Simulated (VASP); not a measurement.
# LaAg (Pm-3m) in VASP: a series of runs

Runs on LaAg. Level: r2SCAN. Tasks: single point, relaxation of cell and atoms.

Program: VASP 6.6.1. These are calculated values, not measurements. Logs are shortened: lines on timing, memory, paths and dates and some standing lists are left out, and cuts for length are marked.

### 1 The cell of the first run

It takes space group Pm-3m (No. 221, cubic). The conventional cell has a = 3.811 Å, b = 3.811 Å, c = 3.811 Å, α = 90.00°, β = 90.00°, γ = 90.00°. Within 4.3 Å of La (site symmetry m-3m) lie 8 Ag at 3.30 Å and 6 La at 3.81 Å. Within 4.3 Å of Ag (site symmetry m-3m) lie 8 La at 3.30 Å and 6 Ag at 3.81 Å.

### 2 Single point, r2SCAN

The input, POSCAR:

```
LaAg
1.0
    3.8108719905      0.0000000000      0.0000000000
    0.0000000000      3.8108719905      0.0000000000
    0.0000000000      0.0000000000      3.8108719905
La Ag
1 1
Direct
    0.0000000000      0.0000000000      0.0000000000
    0.5000000000      0.5000000000      0.5000000000
```

The input, INCAR.step1:

```
SYSTEM = LaAg
  PREC = Accurate
  ENCUT = 520
  ISMEAR = -1
  SIGMA = 0.1
  LREAL = .False.
  LASPH = .True.
  NELM = 80
  NBANDS = 18
  GGA = PE
  ALGO = Normal
  EDIFF = 1E-4
  LWAVE = .True.
  LCHARG = .False.
```

The input, INCAR.step2:

```
SYSTEM = LaAg
  PREC = Accurate
  ENCUT = 520
  EDIFF = 1E-7
  ISMEAR = -1
  SIGMA = 0.1
  LREAL = .False.
  LASPH = .True.
  NELM = 80
  ALGO = Normal
  ISIF = 2
  LWAVE = .False.
  LCHARG = .True.
  METAGGA = R2SCAN
  LMIXTAU = .True.
  LELF = .True.
  LVHAR = .True.
  NBANDS = 18
  ISTART = 1
```

The input, KPOINTS:

```
Automatic mesh
0
Gamma
  6 6 6
  0 0 0
```

Potentials or basis: VASP PAW PBE potentials, release 64 (La, Ag).

Started as:

```bash
> cat potpaw_PBE.64/La/POTCAR potpaw_PBE.64/Ag/POTCAR > POTCAR
> cp INCAR.step1 INCAR
> mpirun -np 1 vasp_std > vasp.out
> cp INCAR.step2 INCAR
> mpirun -np 1 vasp_std > vasp.out
```

OUTCAR:

```text
SYSTEM = LaAg
   PREC = Accurate
   ENCUT = 520
   EDIFF = 1E-7
   ISMEAR = -1
   LREAL = .False.
   LASPH = .True.
   NELM = 80
   ISIF = 2
   METAGGA = R2SCAN
   ISTART = 1

 ion  position               nearest neighbor table
   1  0.000  0.000  0.000-   2 3.30   2 3.30   2 3.30   2 3.30   2 3.30   2 3.30   2 3.30   2 3.30

   2  0.500  0.500  0.500-   1 3.30   1 3.30   1 3.30   1 3.30   1 3.30   1 3.30   1 3.30   1 3.30

  LATTYP: Found a simple cubic cell.
 ALAT       =     3.8108719905

  Lattice vectors:

 A1 = (   3.8108719905,   0.0000000000,   0.0000000000)
 A2 = (   0.0000000000,   3.8108719905,   0.0000000000)
 A3 = (   0.0000000000,   0.0000000000,   3.8108719905)

Analysis of symmetry for initial positions (statically):
=====================================================================
 Subroutine PRICEL returns:
 Original cell was already a primitive cell.

 Routine SETGRP: Setting up the symmetry group for a
 simple cubic supercell.

 Subroutine GETGRP returns: Found 48 space group operations
 (whereof 48 operations were pure point group operations)
 out of a pool of 48 trial point group operations.

The static configuration has the point symmetry O_h .

Analysis of symmetry for dynamics (positions and initial velocities):
=====================================================================
 Subroutine PRICEL returns:
 Original cell was already a primitive cell.

 Routine SETGRP: Setting up the symmetry group for a
 simple cubic supercell.

 Subroutine GETGRP returns: Found 48 space group operations
 (whereof 48 operations were pure point group operations)
 out of a pool of 48 trial point group operations.

The dynamic configuration has the point symmetry O_h .

 Subroutine INISYM returns: Found 48 space group operations
 (whereof 48 operations are pure point group operations),
 and found     1 'primitive' translations

----------------------------------------------------------------------------------------

                                     Primitive cell

  volume of cell :      55.3443

  direct lattice vectors                    reciprocal lattice vectors
     3.810871990  0.000000000  0.000000000     0.262407135  0.000000000  0.000000000
     0.000000000  3.810871990  0.000000000     0.000000000  0.262407135  0.000000000
     0.000000000  0.000000000  3.810871990     0.000000000  0.000000000  0.262407135

  length of vectors
     3.810871990  3.810871990  3.810871990     0.262407135  0.262407135  0.262407135

  position of ions in fractional coordinates (direct lattice)
     0.000000000  0.000000000  0.000000000
     0.500000000  0.500000000  0.500000000

  ion indices of the primitive-cell ions
   primitive index   ion index
                 1           1
                 2           2

----------------------------------------------------------------------------------------

 KPOINTS: Automatic mesh

Automatic generation of k-mesh.
 Grid dimensions read from file:
 generate k-points for:    6    6    6

 Generating k-lattice:

  Cartesian coordinates                     Fractional coordinates (reciprocal lattice)
     0.043734522  0.000000000  0.000000000     0.166666667  0.000000000  0.000000000
     0.000000000  0.043734522  0.000000000     0.000000000  0.166666667  0.000000000
     0.000000000  0.000000000  0.043734522     0.000000000  0.000000000  0.166666667

  Length of vectors
     0.043734522  0.043734522  0.043734522

  Shift w.r.t. Gamma in fractional coordinates (k-lattice)
     0.000000000  0.000000000  0.000000000

 Subroutine IBZKPT returns following result:
 ===========================================

 Found     20 irreducible k-points:

 Following reciprocal coordinates:
            Coordinates               Weight
  0.000000  0.000000  0.000000      1.000000
  0.166667  0.000000  0.000000      6.000000
  0.333333  0.000000  0.000000      6.000000
  0.500000  0.000000  0.000000      3.000000
  0.166667  0.166667  0.000000     12.000000
  0.333333  0.166667  0.000000     24.000000
[... 12 lines left out ...]
  0.500000  0.500000  0.333333      6.000000
  0.500000  0.500000  0.500000      1.000000
   k-points           NKPTS =     20   k-points in BZ     NKDIM =     20   number of bands    NBANDS=     18
   number of dos      NEDOS =    301   number of ions     NIONS =      2
   total plane-waves  NPLWV =  21952
   dimension x,y,z NGX =    28 NGY =   28 NGZ =   28
   dimension x,y,z NGXF=    56 NGYF=   56 NGZF=   56
   ions per type =               1   1
   NGX,Y,Z   is equivalent  to a cutoff of  12.21, 12.21, 12.21 a.u.
   NGXF,Y,Z  is equivalent  to a cutoff of  24.43, 24.43, 24.43 a.u.
 SYSTEM =  LaAg
   PREC   = accura    normal or accurate (medium, high low for compatibility)
   ISTART =      1    job   : 0-new  1-cont  2-samecut
   ICHARG =      0    charge: 1-file 2-atom 10-const
   ISPIN  =      1    spin polarized calculation?
   LNONCOLLINEAR =      F non collinear calculations
   LSORBIT =      F    spin-orbit coupling
   LASPH  =      T    aspherical Exc in radial PAW
   ENCUT  =  520.0 eV  38.22 Ry    6.18 a.u.   7.09  7.09  7.09*2*pi/ulx,y,z
   NELM   =     80;   NELMIN=  2; NELMDL=  0     # of ELM steps
   EDIFF  = 0.1E-06   stopping-criterion for ELM
   LREAL  =      F    real-space projection
   EDIFFG = 0.1E-05   stopping-criterion for IOM
   NSW    =      0    number of steps for IOM
   IBRION =     -1    ionic relax: 0-MD 1-quasi-New 2-CG
   NFREE  =      0    steps in history (QN), initial steepest desc. (CG)
   ISIF   =      2    stress and relaxation
   ISYM   =      2    0-nonsym 1-usesym 2-fastsym
   POTIM  = 0.5000    time-step for ionic-motion
   TEBEG  =    0.0;   TEEND  =   0.0 temperature during run
   PSTRESS=    0.0 pullay stress
   NELECT =      22.0000    total number of electrons
   NUPDOWN=      -1.0000    fix difference up-down
   EMIN   =  10.00;   EMAX   =-10.00  energy-range for DOS
   EFERMI =   0.00;   METHOD = LEGACY
   ISMEAR =    -1;   SIGMA  =   0.10  broadening in eV -4-tet -1-fermi 0-gaus
   EFERMI_NEDOS =   21; number of points for ismear=-14 and -15
   IALGO  =     38    algorithm
   IMIX   =      4    mixing-type and parameters
     AMIX     =   0.40;   BMIX     =  1.00
     AMIX_MAG =   1.60;   BMIX_MAG =  1.00
  volume/ion in A,a.u.               =      27.67       186.74
  Fermi-wavevector in a.u.,A,eV,Ry     =   1.203718  2.274697 19.713980  1.448937
  Thomas-Fermi vector in A             =   2.339463
   LORBIT       =      0    0 simple, 1 ext, 2 COOP (PROOUT), +10 PAW based schemes
   METAGGA = R2SCAN    functional components
   LHFCALC =     F    Hartree Fock is set to
   AEXX    =    0.0000 exact exchange contribution
   IVDW    =     0    specifies the selected vdW correction
   LEPSILON=     F    determine dielectric tensor
   LRPA    =     F    only Hartree local field effects (RPA)
 non-spin polarized calculation
  energy-cutoff  :      520.00
  volume of cell :       55.34
 maximum number of plane-waves:      1503
   NGX = 15   NGY = 15   NGZ = 15

 number of electron      22.0000003 magnetization

 Free energy of the ion-electron system (eV)
  ---------------------------------------------------
  ext. energy  EPLUGINS =         0.00000000
  ---------------------------------------------------
  free energy    TOTEN  =       -51.64775684 eV

  energy without entropy =      -51.58338610  energy(sigma->0) =      -51.61557147

 E-fermi :   8.0618     XC(G=0): -11.0001

 val. band max:        8.0503224317   @ k =   0.5000   0.5000   0.1667
 cond. band min:       8.1199286082   @ k =   0.5000   0.3333   0.1667
 fundamental gap:      0.0696061765
 Fermi energy:         8.0618312795

 k-point     1 :       0.0000    0.0000    0.0000
  band No.  band energies     occupation
      1     -26.3391      2.00000
      2      -9.2869      2.00000
      3      -9.2869      2.00000
      4      -9.2869      2.00000
      5       2.5702      2.00000
      6       2.5702      2.00000
[... 10 lines left out ...]
     17       9.9305      0.00000
     18       9.9305      0.00000

 k-point     2 :       0.1667    0.0000    0.0000
  band No.  band energies     occupation
      1     -26.3248      2.00000
      2      -9.4748      2.00000
      3      -9.2736      2.00000
      4      -9.2736      2.00000
      5       2.6241      2.00000
      6       2.7326      2.00000
[... 10 lines left out ...]
     17       9.9642      0.00000
     18       9.9642      0.00000

 k-point     3 :       0.3333    0.0000    0.0000
  band No.  band energies     occupation
      1     -26.2958      2.00000
      2      -9.8263      2.00000
      3      -9.2466      2.00000
      4      -9.2466      2.00000
      5       2.7370      2.00000
      6       3.0480      2.00000
[... 10 lines left out ...]
     17      10.0334      0.00000
     18      10.0334      0.00000

 k-point     4 :       0.5000    0.0000    0.0000
  band No.  band energies     occupation
      1     -26.2813      2.00000
      2      -9.9918      2.00000
      3      -9.2331      2.00000
      4      -9.2331      2.00000
      5       2.7962      2.00000
      6       3.1812      2.00000
[... 291 lines left out ...]
      4      -9.6521      2.00000
      5       2.9147      2.00000
      6       3.0058      2.00000
[... 10 lines left out ...]
     17      10.1871      0.00000
     18      10.1944      0.00000

 k-point    19 :       0.5000    0.5000    0.3333
  band No.  band energies     occupation
      1     -26.1879      2.00000
      2      -9.8015      2.00000
      3      -9.8015      2.00000
      4      -9.6343      2.00000
      5       3.0311      2.00000
      6       3.0516      2.00000
[... 10 lines left out ...]
     17      10.2066      0.00000
     18      10.2139      0.00000

 k-point    20 :       0.5000    0.5000    0.5000
  band No.  band energies     occupation
      1     -26.1744      2.00000
      2      -9.7832      2.00000
      3      -9.7832      2.00000
      4      -9.7832      2.00000
      5       3.1178      2.00000
      6       3.1178      2.00000
[... 10 lines left out ...]
     17      10.2093      0.00000
     18      10.2093      0.00000

------------------------ aborting loop because EDIFF is reached ----------------------------------------

  FORCE on cell =-STRESS in cart. coord.  units (eV):
  Direction    XX          YY          ZZ          XY          YZ          ZX
  --------------------------------------------------------------------------------------
  -------------------------------------------------------------------------------------
  Total        0.1591588      0.1591588      0.1591588     -0.0000000      0.0000000     -0.0000000
  in kB        4.6075304      4.6075304      4.6075304     -0.0000000      0.0000000     -0.0000000
  external PRESSURE =       4.6075304 kB  Pullay stress =       0.0000000 kB

 VOLUME and BASIS-vectors are now :
 -----------------------------------------------------------------------------
  energy-cutoff  :      520.00
  volume of cell :       55.34
      direct lattice vectors                 reciprocal lattice vectors
     3.810871990  0.000000000  0.000000000     0.262407135  0.000000000  0.000000000
     0.000000000  3.810871990  0.000000000     0.000000000  0.262407135  0.000000000
     0.000000000  0.000000000  3.810871990     0.000000000  0.000000000  0.262407135

 POSITION                                       TOTAL-FORCE (eV/Angst)
 -----------------------------------------------------------------------------------
      0.00000      0.00000      0.00000         0.000000      0.000000      0.000000
      1.90544      1.90544      1.90544         0.000000      0.000000      0.000000
 -----------------------------------------------------------------------------------
    total drift:                               -0.000000     -0.000000      0.000000

  FREE ENERGIE OF THE ION-ELECTRON SYSTEM (eV)
  ---------------------------------------------------
  free  energy   TOTEN  =       -51.6477568449 eV

  energy  without entropy=      -51.5833860980  energy(sigma->0) =      -51.61557147
```

Run time: 60 s. Hardware: 1 thread of Intel Xeon Platinum 8488C (Sapphire Rapids), shared host; peak memory 0.18 GiB.

What came out:

| Quantity | Value |
| --- | --- |
| Free energy | -51.6478 eV |
| Pressure | 0.5 GPa |
| Band gap on the k mesh | zero (bands 11 and 12 overlap by 2.66 eV) |

Levels at points of the mesh, in eV from the Fermi level:
| k point | band 8 | band 9 | band 10 | band 11 | band 12 | band 13 | band 14 | band 15 |
| --- | --- | --- | --- | --- | --- | --- | --- | --- |
| (0.00, 0.00, 0.00) | -4.85 | -4.85 | -4.85 | 0.31 | 0.31 | 1.83 | 1.83 | 1.83 |
| (0.50, 0.00, 0.00) | -4.86 | -4.80 | -2.21 | -1.96 | 0.09 | 1.45 | 1.45 | 1.80 |
| (0.50, 0.50, 0.00) | -5.14 | -4.47 | -2.71 | 0.90 | 0.90 | 1.05 | 1.84 | 1.86 |
| (0.50, 0.50, 0.50) | -4.46 | -4.46 | -1.75 | -1.75 | -1.75 | 0.22 | 1.91 | 1.91 |

Caveat: the PAW data sets were made with another functional, which shifts forces and pressure a little; spin-orbit coupling is left out, which moves the levels of the heavy elements.

### 3 Single point, r2SCAN

This run uses another cell than the first one, of 27.95 Å³/atom.

The input, POSCAR:

```
LaAg
1.0
    3.8236602473      0.0000000000      0.0000000000
    0.0000000000      3.8236602473      0.0000000000
    0.0000000000      0.0000000000      3.8236602473
La Ag
1 1
Direct
    0.0000000000      0.0000000000      0.0000000000
    0.5000000000      0.5000000000      0.5000000000
```

The input, INCAR.step1:

```
PREC = Accurate ; ENCUT = 520
ISMEAR = -1 ; SIGMA = 0.1
LREAL = F ; LASPH = T
NELM = 60 ; NBANDS = 18
GGA = PE ; ALGO = Normal
EDIFF = 1E-4 ; LWAVE = T
LCHARG = F
```

The input, INCAR.step2:

```
PREC = Accurate ; ENCUT = 520
EDIFF = 1E-6 ; ISMEAR = -1
SIGMA = 0.1 ; LREAL = F
LASPH = T ; NELM = 60
ALGO = Normal ; ISIF = 2
LWAVE = F ; LCHARG = F
METAGGA = R2SCAN ; LMIXTAU = T
NBANDS = 18 ; ISTART = 1
```

The input, KPOINTS:

```
regular mesh
0
Gamma
  6 6 6
```

Potentials or basis: VASP PAW PBE potentials, release 64 (La, Ag).

Started as:

```bash
> cat potpaw_PBE.64/La/POTCAR potpaw_PBE.64/Ag/POTCAR > POTCAR
> cp INCAR.step1 INCAR
> mpirun -np 1 vasp_std > vasp.out
> cp INCAR.step2 INCAR
> mpirun -np 1 vasp_std > vasp.out
```

Run time: 48 s. Hardware: 1 thread of Intel Xeon Platinum 8488C (Sapphire Rapids), shared host; peak memory 0.19 GiB.

It converged, with:

* Free energy: -51.6486 eV
* Pressure: -0.1 GPa
* Band gap on the k mesh: zero (bands 11 and 12 overlap by 2.61 eV)

Levels at points of the mesh, in eV from the Fermi level:
| k point | band 8 | band 9 | band 10 | band 11 | band 12 | band 13 | band 14 | band 15 |
| --- | --- | --- | --- | --- | --- | --- | --- | --- |
| (0.00, 0.00, 0.00) | -4.83 | -4.83 | -4.83 | 0.31 | 0.31 | 1.80 | 1.80 | 1.80 |
| (0.50, 0.00, 0.00) | -4.84 | -4.78 | -2.20 | -1.98 | 0.10 | 1.44 | 1.44 | 1.77 |
| (0.50, 0.50, 0.00) | -5.10 | -4.45 | -2.69 | 0.89 | 0.89 | 1.03 | 1.81 | 1.83 |
| (0.50, 0.50, 0.50) | -4.44 | -4.44 | -1.72 | -1.72 | -1.72 | 0.21 | 1.88 | 1.88 |

Caveat: the PAW data sets were made with another functional, which shifts forces and pressure a little; spin-orbit coupling is left out, which moves the levels of the heavy elements.

[end of part 1 of 2]

The gap in the log of VASP goes by the Fermi energy; the results here count the filled bands.